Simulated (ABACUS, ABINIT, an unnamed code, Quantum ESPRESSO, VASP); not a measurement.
# RaF2: programs and potentials compared

```
Ra F
1.0
     0.00000    3.18400    3.18400
     3.18400    0.00000    3.18400
     3.18400    3.18400    0.00000
Ra F
1 2
Direct
  0.00467 0.99784 0.99330
  0.75333 0.74840 0.75717
  0.25384 0.24842 0.24694
```

Atoms were shifted at random by some hundredths of an Å from the given cell, which wasn't relaxed again for these runs.

Alike in all runs: task single point; functional PBE; k mesh 7 × 7 × 7; occupations fermi-dirac, width 0.05 eV; no spin polarisation; no spin-orbit coupling. Pressure is positive in compression and, in plane waves, holds the error of the finite cutoff.

| program and potentials | plane-wave cutoff (eV) | notes | pressure (GPa) | largest force (eV/Å) | energy over the undisturbed cell (meV/atom) |
| --- | --- | --- | --- | --- | --- |
| ABACUS, PseudoDojo NC SR 0.4.1 PBE standard, unnamed-code NC actinides, plane waves | 1143 | 11.33 valence electrons an atom on average | 1.76 | 0.146 | 1.43 |
| ABINIT, PseudoDojo NC SR PBE v0.4.1 standard with unnamed-code NC actinides | 1143 | 11.33 valence electrons an atom on average | 1.76 | 0.146 | 1.43 |
| Quantum ESPRESSO, SSSP 1.3 efficiency PBE | 1075 | 11.33 valence electrons an atom on average | 1.73 | 0.156 | 1.54 |
| VASP, PBE PAW files F, Ra_sv, 520 eV | 520 | 8 valence electrons an atom on average | ? | ? | - |
| unnamed code, all-electron LAPW, scalar-relativistic | - | - | 1.86 | 0.147 | - |

Estimate from the other rows what the run with VASP, PBE PAW files F, Ra_sv, 520 eV gave.

Pressure 1.83 GPa; largest force 0.150 eV/Å. The other rows, which needn't bracket it: pressure 1.73 to 1.86; largest force 0.146 to 0.156; energy over the undisturbed cell 1.43 to 1.54.

Run times:

|  | ABACUS | unnamed code | ABINIT | Quantum ESPRESSO | VASP |
| --- | --- | --- | --- | --- | --- |
| wall time | - | 64 s | - | - | - |
| run on | 4 cores (one MPI rank each) | 2 threads | 1 thread | 2 threads | 1 core |
| processor | Intel Xeon Platinum 8488C (Sapphire Rapids) | Arm Neoverse V2 | Arm Neoverse V1 | AMD EPYC 9R45 (Zen 5) | Intel Xeon Platinum 8488C (Sapphire Rapids) |
| launch command | `OMP_NUM_THREADS=1 mpirun -np 4 abacus > log` | `dft run input.yaml --threads 2 --pin off --max-ram 5120MiB --backend cpu --events-out ev --progress --plain --runs-dir out` | `abinit run.abi > log 2>&1` | `OMP_NUM_THREADS=2 pw.x -in pw.in > pw.out` | `mpirun -np 1 vasp_std > vasp.out` |

Each run was timed once on a shared host, so it is rough. A run may also have computed things that aren't shown. The unnamed code was a development build. Quantum ESPRESSO was version 7.5.
